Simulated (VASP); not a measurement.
**CdSiN2: single point with PBE**

Crystal: CdSiN2.

```
Cd Si N
1.0
     1.56391    0.90292    5.72500
    -1.56391    0.90292    5.72500
     0.00000   -1.80584    5.72500
Cd Si N
1 1 2
Direct
  0.99670 0.99670 0.99670
  0.49231 0.49231 0.49231
  0.39799 0.39799 0.39799
  0.86299 0.86299 0.86299
```

The cell was built by a generator and needn't be a form met in nature.

```
Program                : VASP 6.6.1
Task                   : single point
Functional             : PBE
Potentials or basis    : VASP PAW PBE potentials, release 64 (Cd, Si, N)
Cutoff                 : 520 eV
k mesh                 : 8 × 8 × 8
Occupations            : fermi-dirac, width 0.02 eV
Spin                   : no spin polarisation
Dipole correction      : no
Further INCAR settings : ALGO = Fast; EDIFF = 1e-06; NBANDS = 21
```

The pressure is 5.7 GPa and the largest force is 0.376 eV/Å. The band gap on the k mesh is none (metal or under the smearing width).

Forces on the atoms (eV/Å):
```
Cd   0.000  0.000 -0.266
Si   0.000  0.000  0.376
N    0.000  0.000 -0.144
N    0.000  0.000  0.034
```

Stress tensor (GPa, compression positive):
```
5.25 0.00 0.00
0.00 5.25 0.00
0.00 0.00 6.62
```

Levels at points of the mesh, in eV from the Fermi level:
```
           k point  band 11  band 12  band 13  band 14  band 15  band 16
(0.00, 0.00, 0.00)    -2.68    -0.36    -0.01    -0.01     2.71     6.35
(0.50, 0.00, 0.00)    -4.43    -3.51    -0.92     1.80     4.26     5.32
(0.50, 0.50, 0.00)    -3.69    -2.63    -0.64     1.13     3.03     4.62
(0.50, 0.50, 0.50)    -4.09    -0.08    -0.08     1.11     2.34     6.05
```

It took 2.3 min on 1 thread of Intel(R) Xeon(R) Platinum 8488C (Sapphire Rapids), with other jobs on the host, peak memory 0.34 GiB.
